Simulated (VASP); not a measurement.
# Sn32C32F (a cell with a defect) in VASP: single point with PBEsol

Aim: the single point of Sn32C32F (a cell with a defect) with PBEsol.

All numbers are computed with VASP 6.6.1; they aren't measurements. Logs are shortened: lines on timing, memory, paths and dates and some standing lists are left out, and cuts for length are marked.

## 1. The cell of the first run

The cell holds a defect, 65 atoms: a = 10.068 Å, b = 10.068 Å, c = 10.068 Å, α = 90.00°, β = 90.00°, γ = 90.00°.

## 2. Single point, PBEsol

INCAR reads:

```
PREC     = Accurate       # precision mode
ENCUT    = 520            # plane-wave cutoff, eV
EDIFF    = 1E-6           # SCF threshold, eV
ISMEAR   = -1             # smearing method
SIGMA    = 0.05           # smearing width, eV
LREAL    = Auto         
LASPH    = T              # aspherical terms in the spheres
NELM     = 100            # most SCF steps
ALGO     = Normal         # electronic algorithm
ISIF     = 2              # what is computed and relaxed
LWAVE    = F              # write WAVECAR
LCHARG   = F              # write CHGCAR
GGA      = PS             # functional
NELECT   = 584.0        
ISYM     = 0            
NBANDS   = 330            # bands
NCORE    = 4
```

KPOINTS reads:

```
Automatic mesh
0
Gamma
  1 1 1
  0.25 0.25 0.25
```

POSCAR reads:

```
Sn32C32F
1.0
   10.0679620000      0.0000000000      0.0000000000
    0.0000000000     10.0679620000      0.0000000000
    0.0000000000      0.0000000000     10.0679620000
Sn C F
32 32 1
Direct
    0.9997980000      0.0003480000      0.9998800000
    0.0000150000      0.0006490000      0.5001500000
    0.9995380000      0.5003550000      0.9999560000
    0.9997350000      0.5005010000      0.5000600000
    0.4996640000      0.0002910000      0.9999700000
    0.4998220000      0.0004600000      0.5001070000
    0.4997180000      0.5002880000      0.9966970000
    0.5000700000      0.5008150000      0.5028020000
    0.2496950000      0.2504050000      0.9999640000
    0.2459160000      0.2466120000      0.4961570000
    0.2449770000      0.7549610000      0.0045280000
    0.2497400000      0.7504040000      0.4999580000
    0.7544960000      0.2454570000      0.0047120000
    0.7497430000      0.2503970000      0.4999550000
    0.7496800000      0.7503800000      0.9999030000
    0.7543050000      0.7549900000      0.4951860000
    0.2499430000      0.0006660000      0.2502220000
    0.2498270000      0.0004350000      0.7500740000
    0.2498560000      0.5005050000      0.2499270000
    0.2525160000      0.5007900000      0.7503290000
    0.7496340000      0.0003510000      0.2500240000
    0.7497300000      0.0002360000      0.7499130000
    0.7497070000      0.5003550000      0.2497780000
    0.7464260000      0.5002770000      0.7499440000
    0.0000230000      0.2505810000      0.2502770000
    0.9997020000      0.2504890000      0.7500520000
    0.9997340000      0.7502960000      0.2499630000
    0.9995230000      0.7503960000      0.7499020000
    0.4998510000      0.2505200000      0.2499710000
    0.5002050000      0.2533180000      0.7504320000
    0.4996910000      0.7504230000      0.2497880000
    0.4996470000      0.7472210000      0.7498710000
    0.1245520000      0.1252260000      0.1251560000
    0.1235460000      0.1242530000      0.6248630000
    0.1230230000      0.6253140000      0.1264720000
    0.1246510000      0.6255290000      0.6249950000
    0.6246880000      0.1236510000      0.1265680000
    0.6248390000      0.1253320000      0.6250070000
    0.6245100000      0.6252130000      0.1247050000
    0.6336220000      0.6344010000      0.6162730000
    0.3746900000      0.3753550000      0.1247410000
    0.3668100000      0.3674930000      0.6170340000
    0.3744810000      0.8770210000      0.1265800000
    0.3747030000      0.8752730000      0.6249280000
    0.8764160000      0.3751720000      0.1266520000
    0.8745380000      0.3754090000      0.6249470000
    0.8748030000      0.8754520000      0.1250370000
    0.8763260000      0.8770350000      0.6246940000
    0.3746260000      0.1242390000      0.3737990000
    0.3747130000      0.1253390000      0.8750320000
    0.3747410000      0.6254970000      0.3748090000
    0.3660630000      0.6343250000      0.8838570000
    0.8749270000      0.1252370000      0.3747920000
    0.8763040000      0.1236080000      0.8749140000
    0.8762220000      0.6253300000      0.3732780000
    0.8744590000      0.6252250000      0.8747480000
    0.1235930000      0.3753130000      0.3738150000
    0.1245900000      0.3754390000      0.8750300000
    0.1245640000      0.8755820000      0.3748100000
    0.1230360000      0.8768870000      0.8748920000
    0.6247930000      0.3754380000      0.3749130000
    0.6339130000      0.3664820000      0.8841720000
    0.6246390000      0.8769210000      0.3732960000
    0.6244900000      0.8752010000      0.8747690000
    0.5013510000      0.5015870000      0.7515530000
```

Potentials or basis: VASP PAW PBE potentials, release 64 (Sn_d, C, F).

Launch:

```
cat potpaw_PBE.64/Sn_d/POTCAR potpaw_PBE.64/C/POTCAR potpaw_PBE.64/F/POTCAR > POTCAR
mpirun -np 4 vasp_std > vasp.out
```

OUTCAR:

```text
PREC = Accurate
   ENCUT = 520
   EDIFF = 1E-6
   ISMEAR = -1
   LREAL = Auto
   LASPH = T
   NELM = 100
   ISIF = 2
   GGA = PS
   NELECT = 584.0
   ISYM = 0

 ion  position               nearest neighbor table
   1  1.000  0.000  1.000-  60 2.16  54 2.16  33 2.18  47 2.18  13 3.49  11 3.49  18 3.56  28 3.56
                             9 3.56  26 3.56  22 3.56  15 3.56  27 3.56  21 3.56  17 3.56  25 3.56
   2  0.000  0.001  0.500-  48 2.16  34 2.16  59 2.18  53 2.18  16 3.50  10 3.50  18 3.56  26 3.56
                            25 3.56  17 3.56  12 3.56  28 3.56  14 3.56  22 3.56  21 3.56  27 3.56
   3  1.000  0.500  1.000-  58 2.18  35 2.18  45 2.18  56 2.18  23 3.56  26 3.56  15 3.56  27 3.56
                            13 3.56  28 3.56  25 3.56   9 3.56  11 3.56  19 3.56  20 3.58  24 3.58
   4  1.000  0.501  0.500-  36 2.18  55 2.18  46 2.18  57 2.18  25 3.56  28 3.56  27 3.56  12 3.56
                            26 3.56  16 3.56  14 3.56  10 3.56  19 3.56  23 3.56  20 3.58  24 3.58
   5  0.500  0.000  1.000-  50 2.18  37 2.18  43 2.18  64 2.18  31 3.56  18 3.56  15 3.56  17 3.56
                            21 3.56   9 3.56  22 3.56  13 3.56  11 3.56  29 3.56  30 3.58  32 3.58
   6  0.500  0.000  0.500-  38 2.18  44 2.18  63 2.18  49 2.18  22 3.56  17 3.56  14 3.56  21 3.56
                            18 3.56  16 3.56  12 3.56  10 3.56  29 3.56  31 3.56  32 3.58  30 3.58
   7  0.500  0.500  0.997-  39 2.20  41 2.20  52 2.22  62 2.22  65 2.47  30 3.51  24 3.51  20 3.51
                            32 3.52   9 3.56  15 3.56  29 3.58  23 3.58  19 3.58  31 3.58  11 3.63
   8  0.500  0.501  0.503-  61 2.20  51 2.20  40 2.22  42 2.22  65 2.50  32 3.51  24 3.51  20 3.52
                            30 3.52  12 3.56  14 3.56  31 3.58  23 3.58  19 3.58  29 3.58  10 3.62
   9  0.250  0.250  1.000-  41 2.18  50 2.18  58 2.18  33 2.18  18 3.56  26 3.56   7 3.56   1 3.56
[... 77 lines left out ...]
  63  0.625  0.877  0.373-  21 2.16  16 2.17  31 2.18   6 2.18
  64  0.624  0.875  0.875-   5 2.18  22 2.18  15 2.18  32 2.20
  65  0.501  0.502  0.752-  24 2.47   7 2.47  32 2.47  30 2.50   8 2.50  20 2.51

IMPORTANT INFORMATION: All symmetrisations will be switched off!
NOSYMM: (Re-)initialisation of all symmetry stuff for point group C_1.

----------------------------------------------------------------------------------------

                                     Primitive cell

  volume of cell :    1020.5275

  direct lattice vectors                    reciprocal lattice vectors
    10.067962000  0.000000000  0.000000000     0.099324968  0.000000000  0.000000000
     0.000000000 10.067962000  0.000000000     0.000000000  0.099324968  0.000000000
     0.000000000  0.000000000 10.067962000     0.000000000  0.000000000  0.099324968

  length of vectors
    10.067962000 10.067962000 10.067962000     0.099324968  0.099324968  0.099324968

  position of ions in fractional coordinates (direct lattice)
     0.999798000  0.000348000  0.999880000
     0.000015000  0.000649000  0.500150000
     0.999538000  0.500355000  0.999956000
     0.999735000  0.500501000  0.500060000
     0.499664000  0.000291000  0.999970000
[... 195 lines left out ...]
   EFERMI_NEDOS =   21; number of points for ismear=-14 and -15
   IALGO  =     38    algorithm
   IMIX   =      4    mixing-type and parameters
     AMIX     =   0.40;   BMIX     =  1.00
     AMIX_MAG =   1.60;   BMIX_MAG =  1.00
  volume/ion in A,a.u.               =      15.70       105.95
  Fermi-wavevector in a.u.,A,eV,Ry     =   1.359161  2.568442 25.134293  1.847318
  Thomas-Fermi vector in A             =   2.485933
   LORBIT       =      0    0 simple, 1 ext, 2 COOP (PROOUT), +10 PAW based schemes
   GGA     = PS    functional components
   LHFCALC =     F    Hartree Fock is set to
   AEXX    =    0.0000 exact exchange contribution
   IVDW    =     0    specifies the selected vdW correction
   LEPSILON=     F    determine dielectric tensor
   LRPA    =     F    only Hartree local field effects (RPA)
 non-spin polarized calculation
  energy-cutoff  :      520.00
  volume of cell :     1020.53
 maximum number of plane-waves:     27460
 NGX is ok and might be reduce to    80
   NGX = 37   NGY = 37   NGZ = 37

 number of electron     584.0000243 magnetization

 Free energy of the ion-electron system (eV)
  ---------------------------------------------------
  ext. energy  EPLUGINS =         0.00000000
  ---------------------------------------------------
  free energy    TOTEN  =      -388.81103339 eV

  energy without entropy =     -388.81103337  energy(sigma->0) =     -388.81103338

 E-fermi :   8.8312     XC(G=0): -11.1050

 val. band max:        7.8360113301   @ k =  -0.2500   0.2500   0.2500
 cond. band min:       9.8174149225   @ k =   0.2500   0.2500   0.2500
 fundamental gap:      1.9814035924
 Fermi energy:         8.8312220079

 k-point     1 :       0.2500    0.2500    0.2500
  band No.  band energies     occupation
      1     -15.2145      2.00000
      2     -13.1210      2.00000
      3     -13.1202      2.00000
      4     -13.1202      2.00000
      5     -13.0985      2.00000
      6     -13.0927      2.00000
[... 1217 lines left out ...]
    303      10.9301      0.00000
    304      11.0437      0.00000
 [bands above 304 left out]

------------------------ aborting loop because EDIFF is reached ----------------------------------------

  FORCE on cell =-STRESS in cart. coord.  units (eV):
  Direction    XX          YY          ZZ          XY          YZ          ZX
  --------------------------------------------------------------------------------------
  -------------------------------------------------------------------------------------
  Total       20.2759575     20.2697265     20.2519502     -0.1448017     -0.0973419     -0.1168586
  in kB       31.8322437     31.8224614     31.7945535     -0.2273315     -0.1528220     -0.1834621
  external PRESSURE =      31.8164195 kB  Pullay stress =       0.0000000 kB

 VOLUME and BASIS-vectors are now :
 -----------------------------------------------------------------------------
  energy-cutoff  :      520.00
  volume of cell :     1020.53
      direct lattice vectors                 reciprocal lattice vectors
    10.067962000  0.000000000  0.000000000     0.099324968  0.000000000  0.000000000
     0.000000000 10.067962000  0.000000000     0.000000000  0.099324968  0.000000000
     0.000000000  0.000000000 10.067962000     0.000000000  0.000000000  0.099324968

 POSITION                                       TOTAL-FORCE (eV/Angst)
 -----------------------------------------------------------------------------------
     10.06593      0.00350     10.06675        -0.006430     -0.005577     -0.002171
      0.00015      0.00653      5.03549        -0.008152     -0.009463     -0.001264
     10.06331      5.03756     10.06752        -0.001580      0.002484     -0.010333
     10.06529      5.03903      5.03459        -0.005627     -0.021675      0.000069
      5.03060      0.00293     10.06766         0.004503     -0.008511     -0.008710
      5.03219      0.00463      5.03506        -0.015505     -0.015162     -0.006535
[... 57 lines left out ...]
      6.28734      8.81149      8.80714         0.018761      0.017583      0.017413
      5.04758      5.04996      7.56661        -0.050810     -0.050121     -0.052427
 -----------------------------------------------------------------------------------
    total drift:                                0.028710     -0.070631     -0.009056

  FREE ENERGIE OF THE ION-ELECTRON SYSTEM (eV)
  ---------------------------------------------------
  free  energy   TOTEN  =      -388.8110333903 eV

  energy  without entropy=     -388.8110333722  energy(sigma->0) =     -388.81103338
```

Run time: 12 min. Hardware: 4 MPI ranks of AMD EPYC 7R43 (Zen 3), shared host; peak memory 0.47 GiB.

What came out:

```
Free energy   : -388.8110 eV
Largest force : 0.089 eV/Å
```

Forces on the atoms (eV/Å):
```
Sn  -0.006 -0.006 -0.002
Sn  -0.008 -0.009 -0.001
Sn  -0.002  0.002 -0.010
Sn  -0.006 -0.022  0.000
Sn   0.005 -0.009 -0.009
Sn  -0.016 -0.015 -0.007
Sn  -0.002 -0.001  0.021
Sn  -0.002 -0.008  0.006
Sn  -0.002 -0.008 -0.003
Sn  -0.004  0.001 -0.001
Sn   0.011 -0.006 -0.016
Sn   0.001 -0.003 -0.001
Sn  -0.017  0.022 -0.011
Sn   0.001 -0.005  0.000
Sn  -0.013 -0.017 -0.009
Sn  -0.021 -0.006  0.015
Sn  -0.002 -0.011 -0.005
Sn  -0.003 -0.015 -0.021
Sn  -0.001 -0.027 -0.004
Sn   0.016 -0.007 -0.004
Sn   0.000 -0.007 -0.005
Sn  -0.010 -0.005  0.005
Sn  -0.008 -0.003  0.003
Sn   0.022  0.002  0.000
Sn  -0.003 -0.001 -0.008
Sn  -0.006 -0.005 -0.017
Sn  -0.002 -0.009  0.000
Sn   0.000 -0.007  0.002
Sn  -0.020 -0.008 -0.006
Sn  -0.004  0.007 -0.006
Sn   0.001 -0.014 -0.003
Sn   0.003  0.025  0.006
C    0.002  0.006  0.008
C    0.000 -0.008  0.020
C    0.017  0.016 -0.003
C    0.005 -0.003  0.000
C    0.013  0.014 -0.004
C   -0.008  0.021  0.004
C    0.019  0.022  0.014
C    0.012  0.004 -0.043
C    0.004  0.008  0.019
C    0.018  0.019  0.023
C    0.000 -0.007 -0.008
C   -0.005  0.022  0.003
C   -0.007 -0.006 -0.008
C    0.016  0.001  0.001
C    0.006  0.014  0.010
C   -0.002 -0.009  0.001
C    0.019 -0.004 -0.005
C    0.003  0.018 -0.001
C    0.001  0.001  0.014
C   -0.046  0.011  0.011
C    0.003  0.006  0.001
C    0.006  0.014  0.015
C    0.004  0.015  0.012
C    0.013  0.018  0.018
C   -0.004  0.024 -0.006
C    0.012  0.003 -0.001
C    0.002  0.008 -0.003
C    0.018 -0.002  0.017
C   -0.003  0.008  0.006
C   -0.004 -0.031 -0.006
C    0.017 -0.001  0.016
C    0.019  0.018  0.017
F   -0.051 -0.050 -0.052
```

Caveat: the cell carries a net charge on a neutralising background, which shifts energy and pressure; the cell is charged against a uniform background, so pressure and absolute levels hang on convention; the PAW data sets were made with another functional, which shifts forces and pressure a little; spin-orbit coupling is left out, which moves the levels of the heavy elements.
